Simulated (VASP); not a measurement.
Write the native input for VASP 6.6.1 that does the following.

| Item | Value |
| --- | --- |
| Task | density of states |
| Functional | PBE |
| Potentials or basis | VASP PAW PBE potentials, release 64 (Sc_sv, In_d, Te, Se) |
| Cutoff | 520 eV |
| k mesh | 10 × 10 × 10 |
| Occupations | gaussian, width 0.1 eV |
| Spin | no spin polarisation |
| k mesh for the DOS | 15 × 15 × 15 |
| Occupations for the DOS | tetrahedron |
| Further INCAR settings | ALGO = Normal; EDIFF = 1e-07 |

Crystal: ScInTeSe.

```
CELL_PARAMETERS angstrom
2.04409 1.18016 7.87757
-2.04409 1.18016 7.87757
0.00000 -2.36031 7.87757
ATOMIC_POSITIONS crystal
Sc 0.00280 0.00280 0.00280
In 0.49448 0.49448 0.49448
Te 0.26110 0.26110 0.26110
Se 0.72964 0.72964 0.72964
```

The cell was built by a generator and needn't be a form met in nature.

The input as run:

POSCAR

```
ScInTeSe
1.0
    2.0440900000      1.1801560000      7.8775700000
   -2.0440900000      1.1801560000      7.8775700000
    0.0000000000     -2.3603120000      7.8775700000
Sc In Te Se
1 1 1 1
Direct
    0.0027950000      0.0027950000      0.0027950000
    0.4944790000      0.4944790000      0.4944790000
    0.2610950000      0.2610950000      0.2610950000
    0.7296350000      0.7296350000      0.7296350000
```

INCAR.step1

```
PREC = Accurate
ENCUT = 520
EDIFF = 1E-7
ISMEAR = 0
SIGMA = 0.1
LREAL = False
LASPH = True
NELM = 100
ALGO = Normal
ISIF = 2
LWAVE = False
LCHARG = True
LMAXMIX = 4
GGA = PE
KPAR = 4
```

KPOINTS.step1

```
Automatic mesh
0
Gamma
  10 10 10
```

INCAR.step2

```
PREC = Accurate
ENCUT = 520
EDIFF = 1E-7
ISMEAR = -5
SIGMA = 0.1
LREAL = False
LASPH = True
NELM = 100
ALGO = Normal
ISIF = 2
LWAVE = False
LCHARG = False
LMAXMIX = 4
GGA = PE
LORBIT = 11
KPAR = 4
NEDOS = 1001
ICHARG = 11
```

KPOINTS.step2

```
Automatic mesh
0
Gamma
  15 15 15
```

Potentials or basis: VASP PAW PBE potentials, release 64 (Sc_sv, In_d, Te, Se).

Run with:

```console
$ cat potpaw_PBE.64/Sc_sv/POTCAR potpaw_PBE.64/In_d/POTCAR potpaw_PBE.64/Te/POTCAR potpaw_PBE.64/Se/POTCAR > POTCAR
$ cp INCAR.step1 INCAR
$ cp KPOINTS.step1 KPOINTS
$ mpirun -np 4 vasp_std > vasp.out
$ cp INCAR.step2 INCAR
$ cp KPOINTS.step2 KPOINTS
$ mpirun -np 4 vasp_std > vasp.out
```

It gave:

```
Valence electrons inside the program's atomic spheres : Sc 9.27; In 11.24; Te 3.45; Se 3.87
```

Run time: 17 min on 4 MPI ranks on Intel(R) Xeon(R) Platinum 8559C (Emerald Rapids) (shared host), peak memory 1.4 GiB a rank.
